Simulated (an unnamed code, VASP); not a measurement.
One calculation of ZrB, two programs

Contents of INCAR:

```
  PREC = Accurate
  ENCUT = 520
  EDIFF = 1E-7
  ISMEAR = -1
  SIGMA = 0.05
  LREAL = F
  LASPH = T
  NELM = 60
  ALGO = Normal
  ISIF = 2
  LWAVE = F
  LCHARG = F
  GGA = PS
  NBANDS = 14
```

Contents of KPOINTS:

```
regular mesh
0
Gamma
  10 10 10
```

File POSCAR:

```
ZrB
1.0
    0.0000000000      2.2935772291      2.2935772291
    2.2935772291      0.0000000000      2.2935772291
    2.2935772291      2.2935772291      0.0000000000
Zr B
1 1
Direct
    0.0000000000      0.0000000000      0.0000000000
    0.5000000000      0.5000000000      0.5000000000
```

File input.yaml:

```yaml
crystal:
  lattice:
    - [0.0, 2.2935772291, 2.2935772291]
    - [2.2935772291, 0.0, 2.2935772291]
    - [2.2935772291, 2.2935772291, 0.0]
  atoms:
    - { symbol: Zr, position: [0.0, 0.0, 0.0] }
    - { symbol: B, position: [0.5, 0.5, 0.5] }
hamiltonian:
  xc: pbesol
  pseudopotentials: { kind: paw }
kpoints:
  mp_grid: { grid: [10, 10, 10] }
scf:
  occupations: { method: fermi_dirac, width: 0.05 }
output:
  forces: true
  stress: true
  eigenvalues: true
```

Change from the starting cell: volume scaled by 0.96.

Alike in both runs: task single point; functional PBEsol; k mesh 10 × 10 × 10; occupations fermi-dirac, width 0.05 eV; no spin polarisation.

```csv
,VASP,unnamed code
version,VASP 6.6.1,unnamed code
potentials or method,"VASP PAW PBE potentials, release 64 (Zr_sv, B)",unnamed-code PAW
plane-wave cutoff (eV),520,420
valence electrons in the cell,15,15
```

```csv
,VASP,unnamed code,unnamed code less VASP
gap on the k mesh at the Fermi level (eV),none,none,-
pressure (GPa),41.5,41.2,-0.33
```

A gap of «none» marks a metal or a gap that the smearing closes.

Caveats: the PAW data sets were made with another functional, which shifts forces and pressure a little (VASP); the PAW data sets come from PBE, with cores solved anew for the run's functional, which leaves a small shift of forces and pressure (unnamed code).

Time and hardware:

|  | VASP | unnamed code |
| --- | --- | --- |
| wall time | not given | 1.2 s |
| run on | 1 core | 1 thread |
| processor | AMD EPYC 7R43 (Zen 3) | Intel Xeon at 2.3 GHz |
| launch command | `mpirun -np 1 vasp_std > vasp.out` | `dft run input.yaml --threads 1 --pin off --max-ram 3584MiB --backend cpu --events-out ev --progress --plain --runs-dir out` |

Each time is that of a single run on a host shared with other jobs, which can slow it. A run may also have computed things that aren't shown. The unnamed code was a development build. These times show the scale of the cost.
